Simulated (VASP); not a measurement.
Calculation: AM05 GGA, VASP's PBE PAW potentials (set 64) (plane waves; VASP).

Input for VASP

**INCAR**
```
ALGO = Normal
EDIFF = 1E-7
ENCUT = 520
GGA = AM
ISIF = 2
ISMEAR = -5
LASPH = T
LCHARG = T
LMAXMIX = 6
LORBIT = 11
LREAL = F
LWAVE = F
NEDOS = 601
NELM = 100
PREC = Accurate
SYSTEM = HgSe
```

POSCAR:
```
HgSe
6.1671180
  0.0000000000   0.5000000249   0.5000000249
  0.5000000249   0.0000000000   0.5000000249
  0.5000000249   0.5000000249   0.0000000000
Hg Se
1 1
Direct
  0.0000000000   0.0000000000   0.0000000000
  0.2500000000   0.2500000000   0.2500000000
```

### KPOINTS
```
Automatic mesh
0
Gamma
12 12 12
0 0 0
```

POTCAR, in this order: Hg Se (PBE.64 set). Program: vasp_std.

Problem. What will the output report for the number of irreducible k-points (NKPTS), largest plane-wave count, number of space-group operations, FFT grid (NGX, NGY, NGZ)?

Solution. 
The number of irreducible k-points (NKPTS) is 72, the largest plane-wave count is 1604 and the number of space-group operations comes out as 24. The FFT grid (NGX, NGY, NGZ) comes out as 32 × 32 × 32.

The compound is HgSe in the zinc blende structure. It was relaxed first.
